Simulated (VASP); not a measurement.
# RbReF3 (Pm-3m) in VASP: a series of runs

Runs on RbReF3. Level: PBE. Tasks: single point, relaxation of cell and atoms.

All numbers are computed with VASP 6.6.1; they aren't measurements. Logs are shortened: lines on timing, memory, paths and dates and some standing lists are left out, and cuts for length are marked.

### 1 The cell of the first run

Symmetry: Pm-3m, No. 221, cubic system. Conventional cell: a = 4.293 Å, b = 4.293 Å, c = 4.293 Å, α = 90.00°, β = 90.00°, γ = 90.00°. Within 4.0 Å of Rb (site symmetry m-3m) lie 12 F at 3.04 Å and 8 Re at 3.72 Å. Re (site symmetry m-3m) has 6 F at 2.15 Å within 2.8 Å. F (site symmetry 4/mmm) has 2 Re at 2.15 Å within 2.8 Å.

### 2 Single point, PBE

INCAR reads:

```
PREC = Accurate
ENCUT = 520
EDIFF = 1E-6
ISMEAR = -1
SIGMA = 0.02
LREAL = F
LASPH = T
NELM = 100
ALGO = Normal
ISIF = 2
LWAVE = F
LCHARG = F
GGA = PE
NBANDS = 26
```

KPOINTS reads:

```
Automatic mesh
0
Gamma
  6 6 6
```

POSCAR reads:

```
RbReF3
1.0
    4.2926988668      0.0000000000      0.0000000000
    0.0000000000      4.2926988668      0.0000000000
    0.0000000000      0.0000000000      4.2926988668
Rb Re F
1 1 3
Direct
    0.0000000000      0.0000000000      0.0000000000
    0.5000000000      0.5000000000      0.5000000000
    0.5000000000      0.5000000000      0.0000000000
    0.5000000000      0.0000000000      0.5000000000
    0.0000000000      0.5000000000      0.5000000000
```

Potentials or basis: VASP PAW PBE potentials, release 64 (Rb_sv, Re, F).

Run with:

```
cat potpaw_PBE.64/Rb_sv/POTCAR potpaw_PBE.64/Re/POTCAR potpaw_PBE.64/F/POTCAR > POTCAR
mpirun -np 1 vasp_std > vasp.out
```

OUTCAR:

```text
PREC = Accurate
   ENCUT = 520
   EDIFF = 1E-6
   ISMEAR = -1
   LREAL = F
   LASPH = T
   NELM = 100
   ISIF = 2
   GGA = PE

 ion  position               nearest neighbor table
   1  0.000  0.000  0.000-   3 3.04   4 3.04   5 3.04   4 3.04   5 3.04   3 3.04   5 3.04   5 3.04
                             3 3.04   4 3.04   4 3.04   3 3.04   2 3.72   2 3.72   2 3.72   2 3.72
   2  0.500  0.500  0.500-   3 2.15   4 2.15   5 2.15   3 2.15   4 2.15   5 2.15   1 3.72   1 3.72
                             1 3.72   1 3.72   1 3.72   1 3.72   1 3.72   1 3.72
   3  0.500  0.500  0.000-   2 2.15   2 2.15   1 3.04   1 3.04   1 3.04   1 3.04
   4  0.500  0.000  0.500-   2 2.15   2 2.15   1 3.04   1 3.04   1 3.04   1 3.04
   5  0.000  0.500  0.500-   2 2.15   2 2.15   1 3.04   1 3.04   1 3.04   1 3.04

  LATTYP: Found a simple cubic cell.
 ALAT       =     4.2926988668

  Lattice vectors:

 A1 = (   4.2926988668,   0.0000000000,   0.0000000000)
 A2 = (   0.0000000000,   4.2926988668,   0.0000000000)
 A3 = (   0.0000000000,   0.0000000000,   4.2926988668)

Analysis of symmetry for initial positions (statically):
=====================================================================
 Subroutine PRICEL returns:
 Original cell was already a primitive cell.

 Routine SETGRP: Setting up the symmetry group for a
 simple cubic supercell.

 Subroutine GETGRP returns: Found 48 space group operations
 (whereof 48 operations were pure point group operations)
 out of a pool of 48 trial point group operations.

The static configuration has the point symmetry O_h .

Analysis of symmetry for dynamics (positions and initial velocities):
=====================================================================
 Subroutine PRICEL returns:
 Original cell was already a primitive cell.

 Routine SETGRP: Setting up the symmetry group for a
 simple cubic supercell.

 Subroutine GETGRP returns: Found 48 space group operations
 (whereof 48 operations were pure point group operations)
 out of a pool of 48 trial point group operations.

The dynamic configuration has the point symmetry O_h .

 Subroutine INISYM returns: Found 48 space group operations
 (whereof 48 operations are pure point group operations),
 and found     1 'primitive' translations

----------------------------------------------------------------------------------------

                                     Primitive cell

  volume of cell :      79.1027

  direct lattice vectors                    reciprocal lattice vectors
     4.292698867  0.000000000  0.000000000     0.232953680  0.000000000  0.000000000
     0.000000000  4.292698867  0.000000000     0.000000000  0.232953680  0.000000000
     0.000000000  0.000000000  4.292698867     0.000000000  0.000000000  0.232953680

  length of vectors
     4.292698867  4.292698867  4.292698867     0.232953680  0.232953680  0.232953680

  position of ions in fractional coordinates (direct lattice)
     0.000000000  0.000000000  0.000000000
     0.500000000  0.500000000  0.500000000
     0.500000000  0.500000000  0.000000000
     0.500000000  0.000000000  0.500000000
     0.000000000  0.500000000  0.500000000

  ion indices of the primitive-cell ions
   primitive index   ion index
                 1           1
                 2           2
                 3           3
                 4           4
                 5           5

----------------------------------------------------------------------------------------

 KPOINTS: Automatic mesh

Automatic generation of k-mesh.
 Grid dimensions read from file:
 generate k-points for:    6    6    6

 Generating k-lattice:

  Cartesian coordinates                     Fractional coordinates (reciprocal lattice)
     0.038825613  0.000000000  0.000000000     0.166666667  0.000000000  0.000000000
     0.000000000  0.038825613  0.000000000     0.000000000  0.166666667  0.000000000
     0.000000000  0.000000000  0.038825613     0.000000000  0.000000000  0.166666667

  Length of vectors
     0.038825613  0.038825613  0.038825613

  Shift w.r.t. Gamma in fractional coordinates (k-lattice)
     0.000000000  0.000000000  0.000000000

 Subroutine IBZKPT returns following result:
 ===========================================

 Found     20 irreducible k-points:

 Following reciprocal coordinates:
            Coordinates               Weight
  0.000000  0.000000  0.000000      1.000000
  0.166667  0.000000  0.000000      6.000000
  0.333333  0.000000  0.000000      6.000000
  0.500000  0.000000  0.000000      3.000000
  0.166667  0.166667  0.000000     12.000000
  0.333333  0.166667  0.000000     24.000000
[... 12 lines left out ...]
  0.500000  0.500000  0.333333      6.000000
  0.500000  0.500000  0.500000      1.000000
   k-points           NKPTS =     20   k-points in BZ     NKDIM =     20   number of bands    NBANDS=     26
   number of dos      NEDOS =    301   number of ions     NIONS =      5
   total plane-waves  NPLWV =  32768
   dimension x,y,z NGX =    32 NGY =   32 NGZ =   32
   dimension x,y,z NGXF=    64 NGYF=   64 NGZF=   64
   ions per type =               1   1   3
   NGX,Y,Z   is equivalent  to a cutoff of  12.39, 12.39, 12.39 a.u.
   NGXF,Y,Z  is equivalent  to a cutoff of  24.79, 24.79, 24.79 a.u.
 SYSTEM =  unknown system
   PREC   = accura    normal or accurate (medium, high low for compatibility)
   ISTART =      0    job   : 0-new  1-cont  2-samecut
   ICHARG =      2    charge: 1-file 2-atom 10-const
   ISPIN  =      1    spin polarized calculation?
   LNONCOLLINEAR =      F non collinear calculations
   LSORBIT =      F    spin-orbit coupling
   LASPH  =      T    aspherical Exc in radial PAW
   ENCUT  =  520.0 eV  38.22 Ry    6.18 a.u.   7.98  7.98  7.98*2*pi/ulx,y,z
   NELM   =    100;   NELMIN=  2; NELMDL= -5     # of ELM steps
   EDIFF  = 0.1E-05   stopping-criterion for ELM
   LREAL  =      F    real-space projection
   EDIFFG = 0.1E-04   stopping-criterion for IOM
   NSW    =      0    number of steps for IOM
   IBRION =     -1    ionic relax: 0-MD 1-quasi-New 2-CG
   NFREE  =      0    steps in history (QN), initial steepest desc. (CG)
   ISIF   =      2    stress and relaxation
   ISYM   =      2    0-nonsym 1-usesym 2-fastsym
   POTIM  = 0.5000    time-step for ionic-motion
   TEBEG  =    0.0;   TEEND  =   0.0 temperature during run
   PSTRESS=    0.0 pullay stress
   NELECT =      37.0000    total number of electrons
   NUPDOWN=      -1.0000    fix difference up-down
   EMIN   =  10.00;   EMAX   =-10.00  energy-range for DOS
   EFERMI =   0.00;   METHOD = LEGACY
   ISMEAR =    -1;   SIGMA  =   0.02  broadening in eV -4-tet -1-fermi 0-gaus
   EFERMI_NEDOS =   21; number of points for ismear=-14 and -15
   IALGO  =     38    algorithm
   IMIX   =      4    mixing-type and parameters
     AMIX     =   0.40;   BMIX     =  1.00
     AMIX_MAG =   1.60;   BMIX_MAG =  1.00
  volume/ion in A,a.u.               =      15.82       106.76
  Fermi-wavevector in a.u.,A,eV,Ry     =   1.270803  2.401470 21.972605  1.614941
  Thomas-Fermi vector in A             =   2.403771
   LORBIT       =      0    0 simple, 1 ext, 2 COOP (PROOUT), +10 PAW based schemes
   GGA     = PE    functional components
   LHFCALC =     F    Hartree Fock is set to
   AEXX    =    0.0000 exact exchange contribution
   IVDW    =     0    specifies the selected vdW correction
   LEPSILON=     F    determine dielectric tensor
   LRPA    =     F    only Hartree local field effects (RPA)
 non-spin polarized calculation
  energy-cutoff  :      520.00
  volume of cell :       79.10
 maximum number of plane-waves:      2176
 NGX is ok and might be reduce to    32
   NGX = 15   NGY = 15   NGZ = 15

 number of electron      36.9999958 magnetization

 Free energy of the ion-electron system (eV)
  ---------------------------------------------------
  ext. energy  EPLUGINS =         0.00000000
  ---------------------------------------------------
  free energy    TOTEN  =       -25.21972026 eV

  energy without entropy =      -25.21232557  energy(sigma->0) =      -25.21602292

 E-fermi :   4.0645     XC(G=0):  -9.8123

 val. band max:        4.0580656746   @ k =   0.3333   0.3333   0.3333
 cond. band min:       4.2178595903   @ k =   0.5000   0.3333   0.3333
 fundamental gap:      0.1597939157
 Fermi energy:         4.0645123960

 k-point     1 :       0.0000    0.0000    0.0000
  band No.  band energies     occupation
      1     -24.0972      2.00000
      2     -22.0285      2.00000
      3     -21.8020      2.00000
      4     -21.8020      2.00000
      5      -8.1993      2.00000
      6      -8.1993      2.00000
[... 18 lines left out ...]
     25      11.1592      0.00000
     26      11.2540      0.00000

 k-point     2 :       0.1667    0.0000    0.0000
  band No.  band energies     occupation
      1     -24.0843      2.00000
      2     -22.0151      2.00000
      3     -21.8014      2.00000
      4     -21.7825      2.00000
      5      -8.2077      2.00000
      6      -8.1813      2.00000
[... 18 lines left out ...]
     25      10.7798      0.00000
     26      10.9286      0.00000

 k-point     3 :       0.3333    0.0000    0.0000
  band No.  band energies     occupation
      1     -24.0582      2.00000
      2     -22.0087      2.00000
      3     -21.7992      2.00000
      4     -21.7207      2.00000
      5      -8.2240      2.00000
      6      -8.1444      2.00000
[... 456 lines left out ...]
 k-point    19 :       0.5000    0.5000    0.3333
  band No.  band energies     occupation
      1     -24.0073      2.00000
      2     -21.7498      2.00000
      3     -21.6998      2.00000
      4     -21.6998      2.00000
      5      -8.4493      2.00000
      6      -8.4493      2.00000
[... 18 lines left out ...]
     25      10.6903      0.00000
     26      10.7164      0.00000

 k-point    20 :       0.5000    0.5000    0.5000
  band No.  band energies     occupation
      1     -24.0039      2.00000
      2     -21.6983      2.00000
      3     -21.6983      2.00000
      4     -21.6983      2.00000
      5      -8.4893      2.00000
      6      -8.4893      2.00000
[... 18 lines left out ...]
     25      10.3406      0.00000
     26      11.2646      0.00000

------------------------ aborting loop because EDIFF is reached ----------------------------------------

  FORCE on cell =-STRESS in cart. coord.  units (eV):
  Direction    XX          YY          ZZ          XY          YZ          ZX
  --------------------------------------------------------------------------------------
  -------------------------------------------------------------------------------------
  Total        0.1178033      0.1178033      0.1178033      0.0000000      0.0000000      0.0000000
  in kB        2.3860342      2.3860342      2.3860342      0.0000000      0.0000000      0.0000000
  external PRESSURE =       2.3860342 kB  Pullay stress =       0.0000000 kB

 VOLUME and BASIS-vectors are now :
 -----------------------------------------------------------------------------
  energy-cutoff  :      520.00
  volume of cell :       79.10
      direct lattice vectors                 reciprocal lattice vectors
     4.292698867  0.000000000  0.000000000     0.232953680  0.000000000  0.000000000
     0.000000000  4.292698867  0.000000000     0.000000000  0.232953680  0.000000000
     0.000000000  0.000000000  4.292698867     0.000000000  0.000000000  0.232953680

 POSITION                                       TOTAL-FORCE (eV/Angst)
 -----------------------------------------------------------------------------------
      0.00000      0.00000      0.00000         0.000000      0.000000      0.000000
      2.14635      2.14635      2.14635         0.000000      0.000000      0.000000
      2.14635      2.14635      0.00000         0.000000      0.000000      0.000000
      2.14635      0.00000      2.14635         0.000000      0.000000      0.000000
      0.00000      2.14635      2.14635         0.000000      0.000000      0.000000
 -----------------------------------------------------------------------------------
    total drift:                                0.000000     -0.000000     -0.000000

  FREE ENERGIE OF THE ION-ELECTRON SYSTEM (eV)
  ---------------------------------------------------
  free  energy   TOTEN  =       -25.2197202614 eV

  energy  without entropy=      -25.2123255741  energy(sigma->0) =      -25.21602292
```

It took 29 s on 1 thread of AMD EPYC 7R13 (Zen 3), shared host; peak memory 0.17 GiB.

Results:

| Property | Result |
| --- | --- |
| Free energy | -25.2197 eV |
| Pressure | 0.2 GPa |
| Band gap on the k mesh | zero (an odd number of electrons rules out a gap without spin polarisation) |

Caveat: spin-orbit coupling is left out, which moves the levels of the heavy elements; an odd number of electrons without spin polarisation forces a metal; a magnetic or distorted state may lie lower.

### 3 Relaxation of cell and atoms, PBE

This run uses another cell than the first one, of 17.22 Å³/atom.

INCAR reads:

```
  PREC = Accurate
  ENCUT = 600
  EDIFF = 1E-6
  ISMEAR = -1
  SIGMA = 0.02
  LREAL = False
  LASPH = True
  NELM = 100
  ALGO = Normal
  ISIF = 3
  LWAVE = False
  LCHARG = False
  GGA = PE
  IBRION = 2
  NSW = 100
  EDIFFG = -0.01
```

KPOINTS reads:

```
regular mesh
0
Gamma
  6 6 6
```

Changes to POSCAR since step 2:

```diff
@@ -2,5 +2,5 @@
 1.0
-    4.2926988668      0.0000000000      0.0000000000
-    0.0000000000      4.2926988668      0.0000000000
-    0.0000000000      0.0000000000      4.2926988668
+    4.4154000000      0.0000000000      0.0000000000
+    0.0000000000      4.4154000000      0.0000000000
+    0.0000000000      0.0000000000      4.4154000000
 Rb Re F
```

Potentials or basis: VASP PAW PBE potentials, release 64 (Rb_sv, Re, F).

Run with:

```
cat potpaw_PBE.64/Rb_sv/POTCAR potpaw_PBE.64/Re/POTCAR potpaw_PBE.64/F/POTCAR > POTCAR
mpirun -np 1 vasp_std > vasp.out
```

It took 91 s on 1 thread of AMD EPYC 7R13 (Zen 3), shared host; peak memory 0.22 GiB.

The run converged. Its results:

| Item | Value |
| --- | --- |
| Free energy | -25.2408 eV |
| Relaxed volume | 15.84 Å³/atom |
| Relaxed cell | a = 4.294 Å, b = 4.294 Å, c = 4.294 Å, α = 90.00°, β = 90.00°, γ = 90.00° |
| Space group after relaxing (to 0.1 Å) | Pm-3m (No. 221) |
| Energy gained by relaxing | 26.4 meV/atom |
| Ionic steps | 3 |
| Pressure after relaxing | 0.0 GPa |
| Band gap on the k mesh | zero (an odd number of electrons rules out a gap without spin polarisation) |

Step by step:
| step | energy change (eV) | largest force (eV/Å) | pressure (GPa) | volume (Å³) |
| --- | --- | --- | --- | --- |
| 1 | 0.0000 | 0.0000 | -5.64 | 86.08 |
| 2 | -0.1313 | 0.0000 | 0.50 | 78.74 |
| 3 | -0.1320 | 0.0000 | 0.01 | 79.20 |

Final structure:
```
CELL_PARAMETERS angstrom
4.29444 0.00000 0.00000
0.00000 4.29444 0.00000
0.00000 0.00000 4.29444
ATOMIC_POSITIONS crystal
Rb 0.00000 0.00000 0.00000
Re 0.50000 0.50000 0.50000
F 0.50000 0.50000 0.00000
F 0.50000 0.00000 0.50000
F 0.00000 0.50000 0.50000
```

Levels at points of the mesh, in eV from the Fermi level:
```
           k point  band 17  band 18  band 19  band 20  band 21  band 22
(0.00, 0.00, 0.00)    -1.33    -1.32    -1.32    -0.09     0.42     0.42
(0.50, 0.00, 0.00)    -1.23    -0.32    -0.32     0.50     1.01     3.23
(0.50, 0.50, 0.00)    -0.35    -0.35     0.35     0.66     3.66     4.06
(0.50, 0.50, 0.50)     0.40     0.40     0.40     3.68     3.68     3.82
```

Caveat: spin-orbit coupling is left out, which moves the levels of the heavy elements; an odd number of electrons without spin polarisation forces a metal; a magnetic or distorted state may lie lower.
